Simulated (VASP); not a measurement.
Computed with LDA (Ceperley-Alder, Perdew-Zunger), VASP's LDA PAW potentials (set 64) (plane waves; VASP 6.6.1).

VASP ran on this input.

POSCAR:
```
PbS
1
   -0.0000000000     2.8078166822     2.8078166822
    2.8078166822    -0.0000000000     2.8078166822
    2.8078166822     2.8078166822     0.0000000000
Pb S
1 1
Direct
  0.0000000000   0.0000000000   0.0000000000
  0.5000000000   0.5000000000   0.5000000000
```

**KPOINTS**
```
Automatic mesh
0
Gamma
8 8 8
0 0 0
```

**INCAR**
```
ALGO  =  Normal
EDIFF  =  1E-6
EDIFFG  =  -0.02
ENCUT  =  500
IBRION  =  2
ISIF  =  3
ISMEAR  =  0
LASPH  =  T
LCHARG  =  F
LMAXMIX  =  4
LREAL  =  F
LWAVE  =  F
NELM  =  100
NSW  =  40
PREC  =  Accurate
PSTRESS  =  100
SIGMA  =  0.05
SYSTEM  =  PbS
```

POTCAR, in this order: Pb_d S (LDA.64 set). Program: vasp_std.

The resulting files:

OSZICAR:
```
       N       E                     dE             d eps       ncg     rms          rms(c)
DAV:   1     0.158787597715E+03    0.15879E+03   -0.98161E+03   820   0.151E+03
DAV:   2     0.236841286960E+01   -0.15642E+03   -0.15261E+03   872   0.369E+02
DAV:   3    -0.987518582011E+01   -0.12244E+02   -0.12197E+02  1058   0.108E+02
DAV:   4    -0.101861281354E+02   -0.31094E+00   -0.31080E+00   938   0.186E+01
DAV:   5    -0.101971979685E+02   -0.11070E-01   -0.11069E-01  1156   0.354E+00    0.644E+00
DAV:   6    -0.985323479131E+01    0.34396E+00   -0.95696E-01  1270   0.947E+00    0.441E+00
DAV:   7    -0.984278365056E+01    0.10451E-01   -0.11922E-01   958   0.220E+00    0.201E+00
DAV:   8    -0.984004165235E+01    0.27420E-02   -0.10341E-02  1004   0.136E+00    0.185E-01
DAV:   9    -0.983982501269E+01    0.21664E-03   -0.11178E-03  1152   0.382E-01    0.931E-02
DAV:  10    -0.983984712270E+01   -0.22110E-04   -0.15168E-04   926   0.136E-01    0.292E-02
DAV:  11    -0.983984154494E+01    0.55778E-05   -0.37120E-05  1154   0.811E-02    0.209E-02
DAV:  12    -0.983984167430E+01   -0.12935E-06   -0.19564E-06   730   0.128E-02
   1 F= -.70765568E+01 E0= -.70765568E+01  d E =-.707656E+01
```

OUTCAR:
```
------------------------ aborting loop because EDIFF is reached ----------------------------------------
  FORCE on cell =-STRESS in cart. coord.  units (eV):
  Direction    XX          YY          ZZ          XY          YZ          ZX
  --------------------------------------------------------------------------------------
  Total        2.7475100      2.7475100      2.7475100     -0.0000000     -0.0000000      0.0000000
  in kB       99.4291237     99.4291237     99.4291237     -0.0000000     -0.0000000      0.0000000
  external PRESSURE =      -0.5708763 kB  Pullay stress =     100.0000000 kB
  volume of cell :       44.27
      direct lattice vectors                 reciprocal lattice vectors
     0.000000000  2.807816682  2.807816682    -0.178074303  0.178074303  0.178074303
     2.807816682  0.000000000  2.807816682     0.178074303 -0.178074303  0.178074303
     2.807816682  2.807816682  0.000000000     0.178074303  0.178074303 -0.178074303
  FREE ENERGIE OF THE ION-ELECTRON SYSTEM (eV)
  ---------------------------------------------------
  free  energy   TOTEN  =        -9.8398416743 eV

  energy  without entropy=       -9.8398416743  energy(sigma->0) =       -9.83984167
  enthalpy is  TOTEN    =        -7.0765567778 eV   P V=        2.7632848965

 reached required accuracy - stopping structural energy minimisation
```
(Selected blocks of OUTCAR.)

### OUTCAR
```
 val. band max:        7.7019854216   @ k =   0.5000   0.0000   0.0000

 cond. band min:       8.2342983557   @ k =   0.5000   0.0000   0.0000


 Fermi energy:         7.9626819056

 k-point     1 :       0.0000    0.0000    0.0000
  band No.  band energies     occupation
      1      -9.2046      2.00000
      2      -9.2046      2.00000
      3      -9.2046      2.00000
      4      -9.2026      2.00000
      5      -9.2026      2.00000
      6      -7.2618      2.00000
      7       2.2234      2.00000
      8       4.9166      2.00000
      9       4.9166      2.00000
     10       4.9166      2.00000
     11      13.5252      0.00000
     12      13.5252      0.00000
     13      13.5252      0.00000
     14      14.1593      0.00000

 k-point     2 :       0.1250    0.0000    0.0000
  band No.  band energies     occupation
      1      -9.2124      2.00000
      2      -9.2124      2.00000
      3      -9.2043      2.00000
      4      -9.1915      2.00000
      5      -9.1915      2.00000
      6      -7.0885      2.00000
      7       1.3956      2.00000
      8       4.9780      2.00000
      9       4.9780      2.00000
     10       5.5857      2.00000
     11      11.8777      0.00000
     12      12.4092      0.00000
     13      12.4092      0.00000
     14      14.2711      0.00000

 k-point     3 :       0.2500    0.0000    0.0000
  band No.  band energies     occupation
      1      -9.2352      2.00000
      2      -9.2352      2.00000
      3      -9.2053      2.00000
      4      -9.1608      2.00000
      5      -9.1608      2.00000
      6      -6.5955      2.00000
      7      -0.0788      2.00000
      8       5.1511      2.00000
      9       5.1511      2.00000
     10       6.5787      2.00000
     11      10.0894      0.00000
     12      10.9053      0.00000
     13      10.9053      0.00000
     14      14.4766      0.00000

 k-point     4 :       0.3750    0.0000    0.0000
  band No.  band energies     occupation
...
```

Unless said otherwise, spin-orbit coupling is left out, though it shifts the bands of the heavy elements here.

The compound is PbS in the rock salt structure. It was relaxed first under an external pressure of 10 GPa. Real PbS leaves rock salt for an orthorhombic structure below this pressure, so the cell is a hypothetical one, kept cubic by symmetry. The band edges are the extremes on the 8×8×8 mesh only. Pressure first closes the gap of rock salt PbS at L and then inverts its band edges, and without spin-orbit coupling inverted bands can cross between the mesh points, so the separation at L shouldn't be read as a true gap.
